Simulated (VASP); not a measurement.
# GaSb (F-43m) under uniaxial stress along [111]

Strain engineering needs slopes: what does uniaxial stress along [111] do to the lattice and the band edges of GaSb?

Calculated with VASP 6.6.1; PBEsol; plane waves and PAW (Ga_d, Sb), in the first sound run; inputs show where later runs differ.

## (1) Set-up

It takes space group F-43m (No. 216, cubic). The conventional cell has a = 6.096 Å, b = 6.096 Å, c = 6.096 Å, α = 90.00°, β = 90.00°, γ = 90.00°. Nearest to Ga lie 4 Sb at 2.64 Å. Sb has 4 Ga at 2.64 Å nearest. Farther neighbours are not listed.

## (2) Relax the crystal, PBEsol

The series starts from the cell that this level prefers, so that zero strain is near zero stress.

Level: PBEsol; plane waves and PAW (Ga_d, Sb).

Contents of INCAR:

```
SYSTEM = GaSb
PREC = Accurate
ENCUT = 450
EDIFF = 1E-07
NELM = 120
ISMEAR = 0
SIGMA = 0.02
LREAL = .FALSE.
ALGO = Normal
GGA = PS
NBANDS = 15
LASPH = .TRUE.
LORBIT = 11
LWAVE = .FALSE.
LCHARG = .FALSE.
KPAR = 12
IBRION = 2
NSW = 40
ISIF = 3
EDIFFG = -0.005
POTIM = 0.4
```

Contents of POSCAR:

```
GaSb
1.0
    0.0000000000      3.0480000000      3.0480000000
    3.0480000000      0.0000000000      3.0480000000
    3.0480000000      3.0480000000      0.0000000000
Ga Sb
1 1
Direct
    0.0000000000      0.0000000000      0.0000000000
    0.2500000000      0.2500000000      0.2500000000
```

Contents of KPOINTS:

```
Automatic mesh
0
Gamma
9 9 9
0 0 0
```

Potentials, in the order of the species: Ga_d and Sb (PBE family, release 64).

Launch:

```console
$ mpirun -np 12 vasp_std
```

Log:

```text
[banner, memory and clock lines left out]
running   12 mpi-ranks, on    1 nodes
[...]
|                                                                             |
|           W    W    AA    RRRRR   N    N  II  N    N   GGGG   !!!           |
|           W    W   A  A   R    R  NN   N  II  NN   N  G    G  !!!           |
|           W    W  A    A  R    R  N N  N  II  N N  N  G       !!!           |
|           W WW W  AAAAAA  RRRRR   N  N N  II  N  N N  G  GGG   !            |
|           WW  WW  A    A  R   R   N   NN  II  N   NN  G    G                |
|           W    W  A    A  R    R  N    N  II  N    N   GGGG   !!!           |
|                                                                             |
|     For optimal performance we recommend to set                             |
|       NCORE = 2 up to number-of-cores-per-socket                            |
|     NCORE specifies how many cores store one orbital (NPAR=cpu/NCORE).      |
|     This setting can greatly improve the performance of VASP for DFT.       |
[...]
DAV:  13    -0.815028012923E+01    0.19904E-07   -0.42437E-08   910   0.145E-03
   1 F= -.81502801E+01 E0= -.81502785E+01  d E =-.815028E+01
[...]
N       E                     dE             d eps       ncg     rms          rms(c)
DAV:   1    -0.816106315448E+01   -0.10783E-01   -0.13185E-01  1316   0.603E+00    0.575E-01
DAV:   2    -0.815304126619E+01    0.80219E-02   -0.14385E-02  1295   0.220E+00    0.264E-01
DAV:   3    -0.815105582165E+01    0.19854E-02   -0.21951E-03  1330   0.753E-01    0.596E-02
DAV:   4    -0.815084330748E+01    0.21251E-03   -0.23662E-04  1220   0.204E-01    0.201E-02
DAV:   5    -0.815082408147E+01    0.19226E-04   -0.14867E-05  1317   0.457E-02    0.562E-03
DAV:   6    -0.815082352652E+01    0.55495E-06   -0.22602E-06  1323   0.248E-02    0.246E-03
DAV:   7    -0.815082362906E+01   -0.10254E-06   -0.24118E-07  1134   0.556E-03    0.107E-03
DAV:   8    -0.815082367722E+01   -0.48162E-07   -0.26029E-08   721   0.125E-03
   2 F= -.81508237E+01 E0= -.81508002E+01  d E =-.543548E-03
 trial-energy change:   -0.000544  1 .order   -0.000568   -0.001140    0.000003
 step:   0.9969(harm=  0.9973)  dis= 0.00000  next Energy=    -8.150824 (dE=-0.544E-03)
 reached required accuracy - stopping structural energy minimisation
```

Run time: 12 s. Hardware: 12 MPI ranks of Intel Xeon Platinum 8259CL at 2.50GHz (Skylake/Cascade Lake), shared host; peak memory 2.3 GiB; 1.8 min of CPU time.

Lines that name or quote the potential files are left out of all logs, and their timing lines are given in words.

From OUTCAR (step 2):

```text
  Total       -0.0003826     -0.0003826     -0.0003826     -0.0000000      0.0000000      0.0000000
  in kB       -0.0107369     -0.0107369     -0.0107369     -0.0000000      0.0000000      0.0000000
  external PRESSURE =      -0.0107369 kB  Pullay stress =       0.0000000 kB

 POSITION                                       TOTAL-FORCE (eV/Angst)
 -----------------------------------------------------------------------------------
      0.00000      3.05625      3.05625        -0.000000     -0.000000      0.000000
      1.52813      1.52813      1.52813         0.000000      0.000000     -0.000000
 -----------------------------------------------------------------------------------
    total drift:                                0.000000      0.000000      0.000000

  FREE ENERGIE OF THE ION-ELECTRON SYSTEM (eV)
  ---------------------------------------------------
  free  energy   TOTEN  =        -8.1508236772 eV

  energy  without entropy=       -8.1507766538  energy(sigma->0) =       -8.15080017

 reached required accuracy - stopping structural energy minimisation

[... 3 further parts left out ...]
[key lines of the parts left out:]
E-fermi :   4.7709
```

Numbers from this step:

- energy(sigma→0) of the program: -8.1508 eV
- stress, compression positive: 0.00 along [111], 0.00 across it (mean), GPa
- volume: 57.095 Å³
- ionic steps: 2

## (3) Strain across the axis, PBEsol

One member in full: the axis is strained by -0.5 %, and the two directions across it are strained alike until their mean stress is under 0.012 GPa or five steps are spent.

This step took 3 runs, each at a new trial strain with the atoms of the one before; the last is shown.

Level: PBEsol; plane waves and PAW (Ga_d, Sb); cell typed or built by script.

Changes to INCAR since step 2:

```diff
@@ -15,7 +15,7 @@
 LCHARG = .FALSE.
-KPAR = 12
-IBRION = 2
-NSW = 40
-ISIF = 3
-EDIFFG = -0.005
-POTIM = 0.4
+KPAR = 3
+IBRION = 1
+NSW = 25
+ISIF = 2
+EDIFFG = -0.004
+POTIM = 0.3
```

Contents of POSCAR:

```
GaSb
1.0
   -0.0124023270      3.0471724900      3.0471724900
    3.0471724900     -0.0124023270      3.0471724900
    3.0471724900      3.0471724900     -0.0124023270
Ga Sb
1 1
Direct
    0.9996895424      0.9996895424      0.9996895424
    0.2503104576      0.2503104576      0.2503104576
```

KPOINTS is that of step 2.

Launch:

```console
$ mpirun -np 3 vasp_std
```

Log:

```text
[banner, memory and clock lines left out]
running    3 mpi-ranks, on    1 nodes
[...]
[... a notice as in an earlier step ...]

 LDA part: xc-table for (Slater+PW92), standard interpolation
 POSCAR, INCAR and KPOINTS ok, starting setup
[...]
entering main loop
       N       E                     dE             d eps       ncg     rms          rms(c)
DAV:   1     0.746096833343E+02    0.74610E+02   -0.81437E+03  2638   0.138E+03
DAV:   2    -0.271542507886E+01   -0.77325E+02   -0.74761E+02  2970   0.280E+02
DAV:   3    -0.815805024190E+01   -0.54426E+01   -0.54291E+01  3054   0.635E+01
DAV:   4    -0.824954011521E+01   -0.91490E-01   -0.91472E-01  3194   0.924E+00
[...]
DAV:  10    -0.815057197321E+01    0.58816E-05   -0.21458E-05  3485   0.432E-02    0.956E-03
DAV:  11    -0.815058195492E+01   -0.99817E-05   -0.12436E-05  2893   0.250E-02    0.512E-03
DAV:  12    -0.815058205100E+01   -0.96075E-07   -0.46287E-07  3320   0.698E-03
   1 F= -.81505821E+01 E0= -.81505744E+01  d E =-.815058E+01
 BRION: g(F)=  0.365E-06 g(S)=  0.000E+00
 reached required accuracy - stopping structural energy minimisation
```

The job ended after 25 s (3 MPI ranks; peak memory 0.59 GiB; 58 s of CPU time).

From OUTCAR (step 3):

```text
  Total        0.0508530      0.0508530      0.0508530      0.0521229      0.0521229      0.0521229
  in kB        1.4310770      1.4310770      1.4310770      1.4668128      1.4668128      1.4668128
  external PRESSURE =       1.4310770 kB  Pullay stress =       0.0000000 kB

 POSITION                                       TOTAL-FORCE (eV/Angst)
 -----------------------------------------------------------------------------------
      6.08005      6.08005      6.08005        -0.001450     -0.001450     -0.001450
      1.52237      1.52237      1.52237         0.001450      0.001450      0.001450
 -----------------------------------------------------------------------------------
    total drift:                               -0.000228     -0.000228     -0.000227

  FREE ENERGIE OF THE ION-ELECTRON SYSTEM (eV)
  ---------------------------------------------------
  free  energy   TOTEN  =        -8.1505820510 eV

  energy  without entropy=       -8.1505668360  energy(sigma->0) =       -8.15057444

[... 1 part as in an earlier step ...]

[... 3 further parts left out ...]
[key lines of the parts left out:]
E-fermi :   4.8181
```

This run gave:

```
energy(sigma→0) of the program : -8.1506 eV
stress, compression positive   : 0.44 along [111], 0.00 across it (mean), GPa
ionic steps                    : 1
```

## (4) Band edges, TB-mBJ with spin-orbit coupling

Short lines in KPOINTS_OPT sample the zone centre along and across the axis, for masses, and the other valleys.

Level: TB-mBJ, spin-orbit coupling; plane waves and PAW (Ga_d, Sb); cell typed or built by script.

Contents of INCAR:

```
SYSTEM = GaSb
PREC = Accurate
ENCUT = 450
EDIFF = 1E-06
NELM = 150
ISMEAR = 0
SIGMA = 0.02
LREAL = .FALSE.
ALGO = Normal
METAGGA = MBJ
LASPH = .TRUE.
LNONCOLLINEAR = .TRUE.
MAGMOM = 0 0 0 0 0 0
NBANDS = 28
GGA_COMPAT = .FALSE.
LSORBIT = .TRUE.
LWAVE = .FALSE.
LCHARG = .FALSE.
KPAR = 3
```

POSCAR is that of step 3.

Contents of KPOINTS:

```
Automatic mesh
0
Gamma
7 7 7
0 0 0
```

Contents of KPOINTS_OPT:

```
Line mode
6
Line-mode
Reciprocal
  0.00000000   0.00000000   0.00000000
  0.02794292   0.02794292   0.02794292

  0.00000000   0.00000000   0.00000000
 -0.01721616   0.01721616  -0.00000000

  0.31000000   0.31000000   0.00000000
  0.50000000   0.50000000   0.00000000

  0.00000000   0.31000000   0.31000000
  0.00000000   0.50000000   0.50000000

  0.45000000   0.45000000   0.45000000
  0.50000000   0.50000000   0.50000000

  0.45000000   0.00000000   0.00000000
  0.50000000   0.00000000   0.00000000

  0.42500000   0.42500000   0.00000000
  0.42490131   0.44924863   0.02424863

  0.50000000   0.50000000   0.50000000
  0.48278384   0.51721616   0.50000000
```

Launch:

```console
$ mpirun -np 3 vasp_ncl
```

Log:

```text
[banner, memory and clock lines left out]
running    3 mpi-ranks, on    1 nodes
[...]
[... a notice as in an earlier step ...]

 LDA part: xc-table for (None), standard interpolation
 POSCAR, INCAR and KPOINTS ok, starting setup
[...]
entering main loop
       N       E                     dE             d eps       ncg     rms          rms(c)
DAV:   1     0.527163960325E+03    0.52716E+03   -0.75060E+03  4896   0.146E+03
DAV:   2     0.423778281892E+03   -0.10339E+03   -0.99375E+02  5152   0.367E+02
DAV:   3     0.411519877658E+03   -0.12258E+02   -0.12091E+02  5516   0.103E+02
DAV:   4     0.411161606329E+03   -0.35827E+00   -0.35733E+00  5624   0.192E+01
[...]
DAV:  26     0.412642808041E+03    0.65442E-05   -0.14900E-10  2400   0.123E-04    0.270E-05
DAV:  27     0.412642815857E+03    0.78156E-05   -0.84158E-11  2368   0.974E-05    0.835E-06
DAV:  28     0.412642816843E+03    0.98565E-06   -0.40460E-11  2400   0.674E-05
   1 F= 0.41264282E+03 E0= 0.41264282E+03  d E =-.442892E-27  mag=     0.0000    -0.0000    -0.0000
 Start KPOINTS_OPT (optional k-point list driver)
k-point batch [1-48\48]
       N       E                     dE             ncg
DAV:   1     0.114470557700E+04   -0.15742E+05     2780
DAV:   2    -0.393025342067E+04   -0.50750E+04     2924
DAV:   3    -0.455011653541E+04   -0.61986E+03     3268
DAV:   4    -0.456996104140E+04   -0.19845E+02     3180
DAV:   5    -0.457046454437E+04   -0.50350E+00     3396
DAV:   6    -0.457048980269E+04   -0.25258E-01     3784
DAV:   7    -0.457049020542E+04   -0.40273E-03     3504
DAV:   8    -0.457049020842E+04   -0.29985E-05     2496
DAV:   9    -0.457049020878E+04   -0.36194E-06     2120
```

Run time: 6.2 min. Hardware: 3 MPI ranks; peak memory 1.4 GiB.

OUTCAR, selected parts (step 4):

```text
  LATTYP: Found a trigonal (rhomboedric) cell.
 ALAT       =     4.3093705092
 COS(alpha) =     0.4959257824

 Subroutine GETGRP returns: Found  6 space group operations
 (whereof  6 operations were pure point group operations)

The static configuration has the point symmetry C_3v.

 Found     84 irreducible k-points:

   k-points           NKPTS =     84   k-points in BZ     NKDIM =     84   number of bands    NBANDS=     28

   dimension x,y,z NGX =    30 NGY =   30 NGZ =   30
   dimension x,y,z NGXF=    60 NGYF=   60 NGZF=   60

   ENCUT  =  450.0 eV  33.07 Ry    5.75 a.u.   7.45  7.45  7.45*2*pi/ulx,y,z

   NELECT =      18.0000    total number of electrons

 E-fermi :   5.2481

 k-point     1 :       0.0000    0.0000    0.0000
  band No.  band energies     occupation
    ...
     14       4.4084      1.00000
     15       5.0672      1.00000
     16       5.0672      1.00000
     17       5.1029      1.00000
     18       5.1029      1.00000
     19       5.7727      0.00000
     20       5.7727      0.00000
     21       7.8374      0.00000
     22       7.8374      0.00000
     23       8.0121      0.00000
    ...

 k-point     2 :       0.1429    0.0000    0.0000
  band No.  band energies     occupation
    ...
     14       2.8032      1.00000
     15       4.3691      1.00000
     16       4.3760      1.00000
     17       4.7863      1.00000
     18       4.7863      1.00000
     19       6.5222      0.00000
     20       6.5250      0.00000
     21       8.3092      0.00000
     22       8.3130      0.00000
     23       8.4533      0.00000
    ...

  Total      -69.0164149    -69.0164149    -69.0164149      0.0583812      0.0583812      0.0583812
  in kB    -1942.2203583  -1942.2203583  -1942.2203583      1.6429304      1.6429304      1.6429304
  external PRESSURE =   -1942.2203583 kB  Pullay stress =       0.0000000 kB

 POSITION                                       TOTAL-FORCE (eV/Angst)
 -----------------------------------------------------------------------------------
      6.08005      6.08005      6.08005         0.036448      0.036448      0.036448
      1.52237      1.52237      1.52237        -0.036448     -0.036448     -0.036448
 -----------------------------------------------------------------------------------
    total drift:                                0.032760      0.032760      0.032760

  FREE ENERGIE OF THE ION-ELECTRON SYSTEM (eV)
  ---------------------------------------------------
  free  energy   TOTEN  =       412.6428168427 eV

  energy  without entropy=      412.6428168427  energy(sigma->0) =      412.64281684

 Spin-Orbit-Coupling matrix elements
 Ion:    1  E_soc:     -0.0117243
 Ion:    2  E_soc:     -0.1183425

[... 1 part as in an earlier step ...]

[... 7 further parts left out ...]
```

## (5) Band edges, r2SCAN with spin-orbit coupling

Short lines in KPOINTS_OPT sample the zone centre along and across the axis, for masses, and the other valleys.

Level: r2SCAN, spin-orbit coupling; plane waves and PAW (Ga_d, Sb); cell typed or built by script.

Changes to INCAR since step 4:

```diff
@@ -4,3 +4,3 @@
 EDIFF = 1E-06
-NELM = 150
+NELM = 100
 ISMEAR = 0
@@ -9,3 +9,3 @@
 ALGO = Normal
-METAGGA = MBJ
+METAGGA = R2SCAN
 LASPH = .TRUE.
```

POSCAR is that of step 4.

KPOINTS is that of step 4.

KPOINTS_OPT is that of step 4.

Launch:

```console
$ mpirun -np 3 vasp_ncl
```

Log:

```text
[... set-up lines as in an earlier step ...]
 entering main loop
       N       E                     dE             d eps       ncg     rms          rms(c)
DAV:   1     0.837164043960E+02    0.83716E+02   -0.78198E+03  4920   0.153E+03
DAV:   2    -0.257579407727E+02   -0.10947E+03   -0.10529E+03  5200   0.390E+02
DAV:   3    -0.390696733609E+02   -0.13312E+02   -0.13155E+02  5596   0.110E+02
DAV:   4    -0.394739406472E+02   -0.40427E+00   -0.40323E+00  5536   0.210E+01
[...]
DAV:  12    -0.376539863553E+02    0.14785E-04   -0.78405E-05  6208   0.140E-01    0.645E-03
DAV:  13    -0.376539834361E+02    0.29192E-05   -0.61216E-06  4960   0.236E-02    0.466E-03
DAV:  14    -0.376539835809E+02   -0.14475E-06   -0.15821E-07  3028   0.406E-03
   1 F= -.37653984E+02 E0= -.37653984E+02  d E =-.440607E-14  mag=    -0.0000     0.0000     0.0000
 Start KPOINTS_OPT (optional k-point list driver)
k-point batch [1-48\48]
       N       E                     dE             ncg
DAV:   1     0.998697040072E+03   -0.15888E+05     2768
DAV:   2    -0.421626121021E+04   -0.52150E+04     2944
DAV:   3    -0.485651448443E+04   -0.64025E+03     3284
DAV:   4    -0.487710665861E+04   -0.20592E+02     3140
DAV:   5    -0.487765428615E+04   -0.54763E+00     3424
DAV:   6    -0.487768050575E+04   -0.26220E-01     3680
DAV:   7    -0.487768077411E+04   -0.26836E-03     3536
DAV:   8    -0.487768077867E+04   -0.45628E-05     2564
DAV:   9    -0.487768077903E+04   -0.35618E-06     2016
```

Wall time 12 min (3 MPI ranks); peak memory 1.5 GiB.

(Continued in part 2 of 2.)

[Lines on the potential files, build, host, timing and source positions are cut from VASP's logs without a mark.]

[Logs are printed without paths, hosts, clocks, repeated set-up lines and the standing remarks that a program may print on its own settings, such as how far it seeks lower states.]

[Hosts, paths, dates, database ids (printed as entryN), source tags and the programs' standing remarks are cut or masked in the printed files.]

[In band tables of VASP the shares of atoms and orbitals are scaled to a sum of 1 inside the atoms' spheres.]
